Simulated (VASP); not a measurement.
These are PBE GGA, VASP's PBE PAW potentials (set 64) (plane waves; VASP) values and carry that method's errors.

VASP input:

File KPOINTS:
```
Automatic mesh
0
G
17 17 17
0 0 0
```

File POSCAR:
```
Li
1
   -1.7450000000     1.7450000000     1.7450000000
    1.7450000000    -1.7450000000     1.7450000000
    1.7450000000     1.7450000000    -1.7450000000
Li
1
Direct
  0.0000000000   0.0000000000   0.0000000000
```

File KPOINTS_OPT:
```
k-points along high-symmetry lines
10
Line-mode
Reciprocal
  0.000000   0.000000   0.000000 ! GAMMA
  0.500000  -0.500000   0.500000 ! H

  0.500000  -0.500000   0.500000 ! H
  0.000000   0.000000   0.500000 ! N

  0.000000   0.000000   0.500000 ! N
  0.000000   0.000000   0.000000 ! GAMMA

  0.000000   0.000000   0.000000 ! GAMMA
  0.250000   0.250000   0.250000 ! P

  0.250000   0.250000   0.250000 ! P
  0.500000  -0.500000   0.500000 ! H

  0.250000   0.250000   0.250000 ! P
  0.000000   0.000000   0.500000 ! N
```

INCAR:
```
SYSTEM  =  Li
PREC  =  Accurate; ENCUT  =  400; LREAL  =  F
LASPH  =  T
EDIFF  =  1E-6; NELM  =  100; ALGO  =  Normal
ISMEAR  =  -1; SIGMA  =  0.136
GGA  =  PE
ISIF  =  2
LWAVE  =  F; LCHARG  =  F
```

POTCAR, in this order: Li_sv (PBE.64 set). Program: vasp_std.

At this cut-off the stress carries a Pulay error, which pulls relaxed volumes low.

Task: Estimate the energy per atom (σ→0), pressure, band gap (over mesh and band path).

Result: 
```
Property                                                              Result
----------------------------------  ----------------------------------------
energy per atom (σ→0)                                         -1.912 eV/atom
band gap (over mesh and band path)  none (metal, semimetal or under 0.01 eV)
pressure                                                           -3.94 GPa
```

**OSZICAR**
```
...
DAV:   5    -0.193136233567E+01   -0.27487E-04   -0.27487E-04  2110   0.116E-01    0.522E-01
DAV:   6    -0.192782037657E+01    0.35420E-02   -0.42727E-04  2340   0.193E-01    0.289E-01
DAV:   7    -0.192773491013E+01    0.85466E-04   -0.16868E-03  3010   0.317E-01    0.339E-02
DAV:   8    -0.192770684353E+01    0.28067E-04   -0.14107E-04  2035   0.980E-02    0.245E-02
DAV:   9    -0.192773160046E+01   -0.24757E-04   -0.90933E-06  2640   0.347E-02    0.907E-04
DAV:  10    -0.192773244140E+01   -0.84094E-06   -0.34778E-07  1025   0.737E-03
   1 F= -.19277324E+01 E0= -.19121877E+01  d E =-.310895E-01
       N       E                     dE             ncg
```

The structure is a typed Li crystal (Im-3m). The cell was not relaxed at this level.
